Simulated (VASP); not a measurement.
A VASP calculation is set up with these files.

File POSCAR:
```
Re
1
    1.3800000000    -2.3902300000     0.0000000000
    1.3800000000     2.3902300000     0.0000000000
    0.0000000000     0.0000000000     4.4600000000
Re
2
Direct
  0.3333330000   0.6666670000   0.2500000000
  0.6666670000   0.3333330000   0.7500000000
```

INCAR:
```
SYSTEM = Re
PREC = Accurate
ENCUT = 400
EDIFF = 1E-6
NELM = 100
ALGO = Normal
LREAL = .FALSE.
LASPH = .TRUE.
ISMEAR = 1
SIGMA = 0.1
GGA = PE
LMAXMIX = 6
LWAVE = .FALSE.
LCHARG = .FALSE.
ISIF = 2
```

File KPOINTS:
```
Automatic mesh
0
Monkhorst-Pack
11 10 3
0 0 0
```

POTCAR, in this order: Re (PBE.64 set). Program: vasp_std.

Output

**standard output**
```
 POSCAR found type information on POSCAR Re
 POSCAR found :  1 types and       2 ions
 Reading from existing POTCAR
 Reading from existing POTCAR
 LDA part: xc-table for (Slater+PW92), standard interpolation

 -----------------------------------------------------------------------------
|                                                                             |
|           W    W    AA    RRRRR   N    N  II  N    N   GGGG   !!!           |
|           W    W   A  A   R    R  NN   N  II  NN   N  G    G  !!!           |
|           W    W  A    A  R    R  N N  N  II  N N  N  G       !!!           |
|           W WW W  AAAAAA  RRRRR   N  N N  II  N  N N  G  GGG   !            |
|           WW  WW  A    A  R   R   N   NN  II  N   NN  G    G                |
|           W    W  A    A  R    R  N    N  II  N    N   GGGG   !!!           |
|                                                                             |
|     Your reciprocal lattice and k-lattice belong to different lattice       |
|     classes:                                                                |
|                                                                             |
|        The reciprocal lattice is hexagonal,                                 |
|        whereas your k-lattice is simple monoclinic.                         |
|                                                                             |
|     Results are often still useful ...                                      |
|                                                                             |
 -----------------------------------------------------------------------------

 POSCAR, INCAR and KPOINTS ok, starting setup
 WAVECAR not read
 entering main loop
       N       E                     dE             d eps       ncg     rms          rms(c)
DAV:   1     0.177854318778E+02    0.17785E+02   -0.61268E+03  4699   0.141E+03
DAV:   2    -0.222339129206E+02   -0.40019E+02   -0.34346E+02  4207   0.333E+02
DAV:   3    -0.260508736155E+02   -0.38170E+01   -0.32737E+01  4250   0.152E+02
DAV:   4    -0.262623264971E+02   -0.21145E+00   -0.17316E+00  4457   0.172E+01
DAV:   5    -0.262720782050E+02   -0.97517E-02   -0.94180E-02  4290   0.225E+00    0.429E+01
DAV:   6    -0.252520727086E+02    0.10200E+01   -0.97591E-01  4546   0.308E+01    0.176E+01
DAV:   7    -0.249014002688E+02    0.35067E+00   -0.73383E-01  4736   0.254E+01    0.694E-01
DAV:   8    -0.248905509915E+02    0.10849E-01   -0.74041E-03  4448   0.793E-01    0.179E-01
DAV:   9    -0.248892190119E+02    0.13320E-02   -0.12755E-03  4800   0.463E-01    0.319E-02
DAV:  10    -0.248892400256E+02   -0.21014E-04   -0.35936E-05  3849   0.518E-02    0.592E-03
DAV:  11    -0.248892397912E+02    0.23443E-06   -0.26849E-07  2210   0.153E-02
   1 F= -.24889240E+02 E0= -.24889050E+02  d E =-.570015E-03
```

### OUTCAR
```
------------------------ aborting loop because EDIFF is reached ----------------------------------------
  FORCE on cell =-STRESS in cart. coord.  units (eV):
  Direction    XX          YY          ZZ          XY          YZ          ZX
  --------------------------------------------------------------------------------------
  Total        0.9638542      0.9638541      0.8424192      0.0000000      0.0000000      0.0000000
  in kB       52.4853745     52.4853695     45.8727936      0.0000000      0.0000000      0.0000000
  external PRESSURE =      50.2811792 kB  Pullay stress =       0.0000000 kB
  volume of cell :       29.42
      direct lattice vectors                 reciprocal lattice vectors
     1.380000000 -2.390230000  0.000000000     0.362318841 -0.209184890  0.000000000
     1.380000000  2.390230000  0.000000000     0.362318841  0.209184890  0.000000000
     0.000000000  0.000000000  4.460000000     0.000000000  0.000000000  0.224215247
 POSITION                                       TOTAL-FORCE (eV/Angst)
 -----------------------------------------------------------------------------------
      1.38000      0.79674      1.11500        -0.000000      0.000000      0.000000
      1.38000     -0.79674      3.34500         0.000000     -0.000000      0.000000
 -----------------------------------------------------------------------------------
    total drift:                               -0.000000      0.000009      0.000001
  FREE ENERGIE OF THE ION-ELECTRON SYSTEM (eV)
  ---------------------------------------------------
  free  energy   TOTEN  =       -24.8892397912 eV

  energy  without entropy=      -24.8886697765  energy(sigma->0) =      -24.88904979
```
(Selected blocks of OUTCAR.)

Q: From input and log, find the fault in this run and mend it.

A: The cause: the mesh has unequal divisions along equivalent axes (11 and 10) and breaks the lattice's symmetry. It is also coarse along c, with 3 divisions where the sound run has 6, so the shifts below come from both changes together. The run ends without an error. Against the sound run, the energy per atom (σ→0) drops by 0.026 eV/atom; the pressure drops by 0.50 GPa. To mend it, correct KPOINTS.
KPOINTS:
```
Automatic mesh
0
Gamma
11 11 6
0 0 0
```
The mended run (PBE GGA, plane waves, VASP's PBE PAW potentials (set 64)) converges, and its OSZICAR ends with
```
   1 F= -.24836738E+02 E0= -.24837223E+02  d E =0.145619E-02
```

The compound is Re in the hcp structure. The cell was not relaxed at this level.
